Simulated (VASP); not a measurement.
OSZICAR of a VASP run on In (bct, slightly distorted to body-centred orthorhombic):

File OSZICAR:
```
       N       E                     dE             d eps       ncg     rms          rms(c)
DAV:   1     0.641715052436E+02    0.64172E+02   -0.56382E+03  8624   0.137E+03
DAV:   2    -0.149636361644E+00   -0.64321E+02   -0.63421E+02  8722   0.264E+02
DAV:   3    -0.252872680370E+01   -0.23791E+01   -0.23721E+01 10008   0.610E+01
DAV:   4    -0.258057059758E+01   -0.51844E-01   -0.51830E-01 10868   0.889E+00
DAV:   5    -0.258284182351E+01   -0.22712E-02   -0.22712E-02 10520   0.151E+00    0.225E+00
DAV:   6    -0.256046404091E+01    0.22378E-01   -0.43476E-02  9780   0.461E+00    0.112E+00
DAV:   7    -0.255612289311E+01    0.43411E-02   -0.13916E-02 10064   0.242E+00    0.253E-01
DAV:   8    -0.255585659611E+01    0.26630E-03   -0.78499E-04 10232   0.559E-01    0.311E-02
DAV:   9    -0.255586255258E+01   -0.59565E-05   -0.14209E-05 11540   0.547E-02    0.136E-02
DAV:  10    -0.255586320696E+01   -0.65438E-06   -0.10770E-06  6186   0.139E-02
   1 F= -.25558632E+01 E0= -.25558387E+01  d E =-.736138E-04
```

Question: Which electronic solver shows in the log?

Answer: It is blocked Davidson (ALGO = Normal, or the opening steps of other solvers). The INCAR had ALGO = Normal.

Question: Can the final energy be trusted as converged?

Answer: Self-consistency was reached. It stopped with EDIFF = 1E-6, NELM = 100 (PBE GGA, plane waves, VASP's PBE PAW potentials (set 64)).

The crystal is In in a body-centred orthorhombic cell (Immm, b/a = 1.03), a slight distortion of its bct structure. The cell was not relaxed at this level. The run is one of a series of settings (ADDGRID = .TRUE. against the base run), some of them coarse on purpose.
